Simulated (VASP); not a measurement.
# Si5I in VASP: a series of runs

One slab, Si5I, is run at these levels: PBE; tasks: work function.

All numbers are computed with VASP 6.6.1; they aren't measurements. Logs are shortened: lines on timing, memory, paths and dates and some standing lists are left out, and cuts for length are marked.

### Step 1. The structure

The cell holds a slab with vacuum, 12 atoms: a = 3.867 Å, b = 3.867 Å, c = 32.339 Å, α = 90.00°, β = 90.00°, γ = 120.00°.

The cell was built by a generator and needn't be a form met in nature.

### Step 2. Work function, PBE

Input file INCAR:

```
SYSTEM = Si5I
PREC = Accurate ; ENCUT = 520
EDIFF = 1E-7 ; ISMEAR = 0
SIGMA = 0.03 ; LREAL = .FALSE.
LASPH = .TRUE. ; NELM = 60
ALGO = Fast ; ISIF = 2
LWAVE = .FALSE. ; LCHARG = .TRUE.
LDIPOL = .TRUE. ; IDIPOL = 3
DIPOL = 0.5 0.5 0.500 ; GGA = PE
LVHAR = .TRUE. ; LVACPOTAV = .TRUE.
KPAR = 8
```

Input file KPOINTS:

```
Automatic mesh
0
G
  8 8 1
  0 0 0
```

Input file POSCAR:

```
Si5I                                    
1.0
    3.8668983000      0.0000000000      0.0000000000
   -1.9334491000      3.3488322000      0.0000000000
    0.0000000000      0.0000000000     32.3385258000
  Si              I             
    10     2
Direct
     0.0000000000000000    0.0000000000000000    0.2928480495400503
     0.6666669999999968    0.3333330000000032    0.3166661474817000
     0.6666669999999968    0.3333330000000032    0.3900202029524030
     0.3333330000000032    0.6666669999999968    0.4145300089285795
     0.3333330000000032    0.6666669999999968    0.4878019924348920
     1.0000000000000000    0.0000000000000000    0.5122011175651096
     1.0000000000000000    0.0000000000000000    0.5854699910714205
     0.6666669999999968    0.3333330000000032    0.6099797970475971
     0.6666669999999968    0.3333330000000032    0.6833338525182999
     0.3333330000000032    0.6666669999999968    0.7071519504599495
     0.3333330000000032    0.6666669999999968    0.7833564806993890
     0.0000000000000000    1.0000000000000000    0.2166435193006111
```

Potentials or basis: VASP PAW PBE potentials, release 64 (Si, I).

On the command line:

```bash
> cat potpaw_PBE.64/Si/POTCAR potpaw_PBE.64/I/POTCAR > POTCAR
> mpirun -np 8 vasp_std > vasp.out
```

OUTCAR:

```text
SYSTEM = Si5I
   PREC = Accurate
   ENCUT = 520
   EDIFF = 1E-7
   ISMEAR = 0
   LREAL = .FALSE.
   LASPH = .TRUE.
   NELM = 60
   ISIF = 2
   GGA = PE

 ion  position               nearest neighbor table
   1  0.000  0.000  0.293-   2 2.36   2 2.36   2 2.36  12 2.46
   2  0.667  0.333  0.317-   1 2.36   1 2.36   1 2.36   3 2.37
   3  0.667  0.333  0.390-   4 2.37   4 2.37   4 2.37   2 2.37
   4  0.333  0.667  0.415-   3 2.37   3 2.37   3 2.37   5 2.37
   5  0.333  0.667  0.488-   6 2.37   6 2.37   6 2.37   4 2.37
   6  0.000  0.000  0.512-   5 2.37   5 2.37   5 2.37   7 2.37
   7  0.000  0.000  0.585-   8 2.37   8 2.37   8 2.37   6 2.37
   8  0.667  0.333  0.610-   7 2.37   7 2.37   7 2.37   9 2.37
   9  0.667  0.333  0.683-  10 2.36  10 2.36  10 2.36   8 2.37
  10  0.333  0.667  0.707-   9 2.36   9 2.36   9 2.36  11 2.46
  11  0.333  0.667  0.783-  10 2.46
  12  0.000  0.000  0.217-   1 2.46

  LATTYP: Found a hexagonal cell.
 ALAT       =     3.8668983000
 C/A-ratio  =     8.3629108632

  Lattice vectors:

 A1 = (   3.8668983000,   0.0000000000,   0.0000000000)
 A2 = (  -1.9334491000,   3.3488322000,   0.0000000000)
 A3 = (   0.0000000000,   0.0000000000,  32.3385258000)

Analysis of symmetry for initial positions (statically):
=====================================================================
 Subroutine PRICEL returns:
 Original cell was already a primitive cell.

 Routine SETGRP: Setting up the symmetry group for a
 hexagonal supercell.

 Subroutine GETGRP returns: Found 12 space group operations
 (whereof  6 operations were pure point group operations)
 out of a pool of 24 trial point group operations.

The static configuration has the point symmetry C_3v.
 The point group associated with its full space group is D_3d.

Analysis of symmetry for dynamics (positions and initial velocities):
=====================================================================
 Subroutine PRICEL returns:
 Original cell was already a primitive cell.

 Routine SETGRP: Setting up the symmetry group for a
 hexagonal supercell.

 Subroutine GETGRP returns: Found 12 space group operations
 (whereof  6 operations were pure point group operations)
 out of a pool of 24 trial point group operations.

The dynamic configuration has the point symmetry C_3v.
 The point group associated with its full space group is D_3d.

 Subroutine INISYM returns: Found 12 space group operations
 (whereof  6 operations are pure point group operations),
 and found     1 'primitive' translations

----------------------------------------------------------------------------------------

                                     Primitive cell

  volume of cell :     418.7708

  direct lattice vectors                    reciprocal lattice vectors
     3.866898300  0.000000000  0.000000000     0.258605198  0.149305775  0.000000000
    -1.933449100  3.348832200  0.000000000     0.000000000  0.298611558  0.000000000
     0.000000000  0.000000000 32.338525800     0.000000000  0.000000000  0.030922869

  length of vectors
     3.866898300  3.866898308 32.338525800     0.298611558  0.298611558  0.030922869

  position of ions in fractional coordinates (direct lattice)
     0.000000000  0.000000000  0.292848050
     0.666667000  0.333333000  0.316666147
     0.666667000  0.333333000  0.390020203
     0.333333000  0.666667000  0.414530009
     0.333333000  0.666667000  0.487801992
     0.000000000  0.000000000  0.512201118
     0.000000000  0.000000000  0.585469991
     0.666667000  0.333333000  0.609979797
     0.666667000  0.333333000  0.683333853
     0.333333000  0.666667000  0.707151950
     0.333333000  0.666667000  0.783356481
     0.000000000  0.000000000  0.216643519

  ion indices of the primitive-cell ions
   primitive index   ion index
                 1           1
                 2           2
                 3           3
                 4           4
                 5           5
                 6           6
                 7           7
                 8           8
                 9           9
                10          10
                11          11
                12          12

----------------------------------------------------------------------------------------

 KPOINTS: Automatic mesh

Automatic generation of k-mesh.
 Grid dimensions read from file:
 generate k-points for:    8    8    1

 Generating k-lattice:

  Cartesian coordinates                     Fractional coordinates (reciprocal lattice)
     0.032325650  0.018663222  0.000000000     0.125000000  0.000000000  0.000000000
     0.000000000  0.037326445  0.000000000     0.000000000  0.125000000  0.000000000
     0.000000000  0.000000000  0.030922869     0.000000000  0.000000000  1.000000000

  Length of vectors
     0.037326445  0.037326445  0.030922869

  Shift w.r.t. Gamma in fractional coordinates (k-lattice)
     0.000000000  0.000000000  0.000000000

 Subroutine IBZKPT returns following result:
 ===========================================

 Found     10 irreducible k-points:

 Following reciprocal coordinates:
            Coordinates               Weight
  0.000000  0.000000  0.000000      1.000000
  0.125000 -0.000000  0.000000      6.000000
  0.250000 -0.000000  0.000000      6.000000
  0.375000  0.000000  0.000000      6.000000
  0.500000 -0.000000  0.000000      3.000000
  0.125000  0.125000  0.000000      6.000000
  0.250000  0.125000  0.000000     12.000000
  0.375000  0.125000  0.000000     12.000000
  0.250000  0.250000  0.000000      6.000000
  0.375000  0.250000  0.000000      6.000000
   k-points           NKPTS =     10   k-points in BZ     NKDIM =     10   number of bands    NBANDS=     34
   number of dos      NEDOS =    301   number of ions     NIONS =     12
   total plane-waves  NPLWV = 225000
   dimension x,y,z NGX =    30 NGY =   30 NGZ =  250
   dimension x,y,z NGXF=    60 NGYF=   60 NGZF=  500
   ions per type =              10   2
   NGX,Y,Z   is equivalent  to a cutoff of  12.90, 12.90, 12.85 a.u.
   NGXF,Y,Z  is equivalent  to a cutoff of  25.80, 25.80, 25.70 a.u.
 SYSTEM =  Si5I
   PREC   = accura    normal or accurate (medium, high low for compatibility)
   ISTART =      0    job   : 0-new  1-cont  2-samecut
   ICHARG =      2    charge: 1-file 2-atom 10-const
   ISPIN  =      1    spin polarized calculation?
   LNONCOLLINEAR =      F non collinear calculations
   LSORBIT =      F    spin-orbit coupling
   LASPH  =      T    aspherical Exc in radial PAW
   ENCUT  =  520.0 eV  38.22 Ry    6.18 a.u.   7.19  7.19 60.13*2*pi/ulx,y,z
   NELM   =     60;   NELMIN=  2; NELMDL= -5     # of ELM steps
   EDIFF  = 0.1E-06   stopping-criterion for ELM
   LREAL  =      F    real-space projection
   EDIFFG = 0.1E-05   stopping-criterion for IOM
   NSW    =      0    number of steps for IOM
   IBRION =     -1    ionic relax: 0-MD 1-quasi-New 2-CG
   NFREE  =      0    steps in history (QN), initial steepest desc. (CG)
   ISIF   =      2    stress and relaxation
   ISYM   =      2    0-nonsym 1-usesym 2-fastsym
   POTIM  = 0.5000    time-step for ionic-motion
   TEBEG  =    0.0;   TEEND  =   0.0 temperature during run
   PSTRESS=    0.0 pullay stress
   NELECT =      54.0000    total number of electrons
   NUPDOWN=      -1.0000    fix difference up-down
   EMIN   =  10.00;   EMAX   =-10.00  energy-range for DOS
   EFERMI =   0.00;   METHOD = LEGACY
   ISMEAR =     0;   SIGMA  =   0.03  broadening in eV -4-tet -1-fermi 0-gaus
   EFERMI_NEDOS =   21; number of points for ismear=-14 and -15
   IALGO  =     68    algorithm
   IMIX   =      4    mixing-type and parameters
     AMIX     =   0.40;   BMIX     =  1.00
     AMIX_MAG =   1.60;   BMIX_MAG =  1.00
  volume/ion in A,a.u.               =      34.90       235.50
  Fermi-wavevector in a.u.,A,eV,Ry     =   0.827080  1.562954  9.307210  0.684061
  Thomas-Fermi vector in A             =   1.939222
   LORBIT       =      0    0 simple, 1 ext, 2 COOP (PROOUT), +10 PAW based schemes
   GGA     = PE    functional components
   LHFCALC =     F    Hartree Fock is set to
   AEXX    =    0.0000 exact exchange contribution
   IVDW    =     0    specifies the selected vdW correction
   LEPSILON=     F    determine dielectric tensor
   LRPA    =     F    only Hartree local field effects (RPA)
 non-spin polarized calculation
 RMM-DIIS sequential band-by-band and
 Gauss-broadening in eV      SIGMA  =   0.03
  energy-cutoff  :      520.00
  volume of cell :      418.77
 maximum number of plane-waves:     11337
 NGX is ok and might be reduce to    30
   NGX = 15   NGY = 15   NGZ =121

 number of electron      54.0000002 magnetization

 dipolmoment           0.000000      0.000000     -0.000424 electrons x Angstroem

 Free energy of the ion-electron system (eV)
  ---------------------------------------------------
  ext. energy  EPLUGINS =         0.00000000
  ---------------------------------------------------
  free energy    TOTEN  =       -57.61601693 eV

  energy without entropy =      -57.61601693  energy(sigma->0) =      -57.61601693

 E-fermi :   2.3565     XC(G=0):  -6.3783

 val. band max:        2.1988749998   @ k =   0.0000   0.0000   0.0000
 cond. band min:       2.5951674050   @ k =   0.5000  -0.0000   0.0000
 fundamental gap:      0.3962924052
 Fermi energy:         2.3564916057

 k-point     1 :       0.0000    0.0000    0.0000
  band No.  band energies     occupation
      1     -11.1746      2.00000
      2     -11.1687      2.00000
      3      -9.9170      2.00000
      4      -9.5467      2.00000
      5      -9.0112      2.00000
      6      -8.4065      2.00000
[... 26 lines left out ...]
     33       4.5346      0.00000
     34       4.5369      0.00000
[... 302 lines left out ...]
      4      -7.0819      2.00000
      5      -6.8699      2.00000
      6      -6.5895      2.00000
[... 26 lines left out ...]
     33       5.0662      0.00000
     34       5.5494      0.00000

------------------------ aborting loop because EDIFF is reached ----------------------------------------

  FORCE on cell =-STRESS in cart. coord.  units (eV):
  Direction    XX          YY          ZZ          XY          YZ          ZX
  --------------------------------------------------------------------------------------
  -------------------------------------------------------------------------------------
  Total        3.6569992      3.6569993     -0.3220665      0.0000001     -0.0000000     -0.0000000
  in kB       13.9913332     13.9913335     -1.2321959      0.0000002     -0.0000000     -0.0000000
  external PRESSURE =       8.9168236 kB  Pullay stress =       0.0000000 kB

 VOLUME and BASIS-vectors are now :
 -----------------------------------------------------------------------------
  energy-cutoff  :      520.00
  volume of cell :      418.77
      direct lattice vectors                 reciprocal lattice vectors
     3.866898300  0.000000000  0.000000000     0.258605198  0.149305775  0.000000000
    -1.933449100  3.348832200  0.000000000     0.000000000  0.298611558  0.000000000
     0.000000000  0.000000000 32.338525800     0.000000000  0.000000000  0.030922869

 POSITION                                       TOTAL-FORCE (eV/Angst)
 -----------------------------------------------------------------------------------
      0.00000      0.00000      9.47027        -0.000000      0.000000      0.009508
      1.93345      1.11628     10.24052        -0.000000      0.000000      0.009826
      1.93345      1.11628     12.61268         0.000000     -0.000000      0.002831
     -0.00000      2.23256     13.40529         0.000000      0.000000     -0.007164
     -0.00000      2.23256     15.77480        -0.000000     -0.000000     -0.009013
      0.00000      0.00000     16.56383         0.000000      0.000000      0.009013
      0.00000      0.00000     18.93324         0.000000      0.000000      0.007164
      1.93345      1.11628     19.72585        -0.000000      0.000000     -0.002831
      1.93345      1.11628     22.09801         0.000000     -0.000000     -0.009826
     -0.00000      2.23256     22.86825         0.000000     -0.000000     -0.009508
     -0.00000      2.23256     25.33259        -0.000000      0.000000     -0.004288
      0.00000      0.00000      7.00593         0.000000     -0.000000      0.004288
 -----------------------------------------------------------------------------------
    total drift:                                0.000971     -0.000561     -0.020546

  FREE ENERGIE OF THE ION-ELECTRON SYSTEM (eV)
  ---------------------------------------------------
  free  energy   TOTEN  =       -57.6160169331 eV

  energy  without entropy=      -57.6160169331  energy(sigma->0) =      -57.61601693

 vacuum level on the upper side and lower side of the slab         6.699         6.705
```

It took 2.7 min on 8 MPI ranks of Intel Xeon Platinum 8488C (Sapphire Rapids), shared host; peak memory 0.56 GiB.

What came out:

```
Free energy                            : -57.6160 eV
Largest force                          : 0.010 eV/Å
Band gap on the k mesh                 : 0.40 eV, indirect (least direct gap 1.08 eV)
Ionisation potential of the upper face : 4.50 eV
```

Forces on the atoms (eV/Å):
```
Si   0.000  0.000  0.010
Si   0.000  0.000  0.010
Si   0.000  0.000  0.003
Si   0.000  0.000 -0.007
Si   0.000  0.000 -0.009
Si   0.000  0.000  0.009
Si   0.000  0.000  0.007
Si   0.000  0.000 -0.003
Si   0.000  0.000 -0.010
Si   0.000  0.000 -0.010
I    0.000  0.000 -0.004
I    0.000  0.000  0.004
```

Caveat: spin-orbit coupling is left out, which moves the levels of the heavy elements. Expect the measured gap to be larger: semilocal functionals such as PBE lack the derivative discontinuity.

(Part 1 of 2 ends here.)
